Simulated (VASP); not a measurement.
Given:

```xyz
3
Lattice="3.5561 0.0000 0.0000 -1.7781 3.0797 0.0000 0.0000 0.0000 6.2969" Properties=species:S:1:pos:R:3 pbc="T T T"
Ti     0.0000     0.0000     0.0000
Se     0.0000     2.0531     1.6057
Se     1.7781     1.0266     4.6912
```

The numbers are results of r2SCAN meta-GGA, VASP's PBE PAW potentials (set 64) (plane waves; VASP 6.6.1), not measurements. Run with PREC = Normal, EDIFF = 1E-5, 400 eV cut-off, 13×13×7 Γ-centred mesh, first-order Methfessel-Paxton smearing of 0.10 eV, potentials Ti_sv Se.

Question: The ions are relaxed. What does this cell relax into?

Answer: 
```xyz
3
Lattice="3.5561 0.0000 0.0000 -1.7781 3.0797 0.0000 0.0000 0.0000 6.2969" Properties=species:S:1:pos:R:3 pbc="T T T"
Ti     0.0000     0.0000     0.0000
Se     0.0000     2.0531     1.5226
Se     1.7781     1.0266     4.7743
```
Space group P-3m1 (164), at a tolerance of 0.03 Å.

Question: How much energy does the relaxation gain?

Answer: The energy (σ→0) changes by -27.0 meV/atom, in 3 ionic steps.

```tsv
step	E(σ→0) (eV)	max force (eV/Å)	pressure (GPa)	volume (Å³)
1	-45.4046	0.937	-3.81	68.96
2	-45.4678	0.450	-1.80	68.96
3	-45.4855	0.012	-0.04	68.96
```

The compound is TiSe2 in the 1T layered structure. This run relaxes the ions in a fixed cell. Symmetry was kept, so distortions that lower it aren't found.
